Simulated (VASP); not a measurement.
Level of theory: PBE GGA, VASP's PBE PAW potentials (set 64) (plane waves; VASP).

The input files of a VASP run:

File KPOINTS:
```
Automatic mesh
0
Gamma
11 11 11
0 0 0
```

**INCAR**
```
SYSTEM = InN
PREC = Accurate
ENCUT = 400
EDIFF = 1E-6
NELM = 100
ALGO = Normal
LREAL = .FALSE.
LASPH = .TRUE.
ISMEAR = 0
SIGMA = 0.05
GGA = PE
LMAXMIX = 4
LWAVE = .FALSE.
LCHARG = .FALSE.
ISIF = 2
```

**POSCAR**
```
InN
1
    0.0000000000     2.5372320000     2.5372320000
    2.5372320000     0.0000000000     2.5372320000
    2.5372320000     2.5372320000     0.0000000000
In N
1 1
Direct
  0.0000000000   0.0000000000   0.0000000000
  0.2500000000   0.2500000000   0.2500000000
```

POTCAR, in this order: In_d N (PBE.64 set). Program: vasp_std.

**Question.** What will the output report for the number of irreducible k-points (NKPTS), largest plane-wave count, number of space-group operations, FFT grid (NGX, NGY, NGZ)?

**Answer.** 
```
Item                                           Value
--------------------------------------  ------------
number of irreducible k-points (NKPTS)            56
largest plane-wave count                         609
number of space-group operations                  24
FFT grid (NGX, NGY, NGZ)                24 × 24 × 24
```

The structure comes from a computed database's InN entry; how it stands against other phases isn't given here. The cell was not relaxed at this level. The run is one of a series of settings (KPOINTS 11×11×11 Γ-centred mesh against the base run), some of them coarse on purpose.
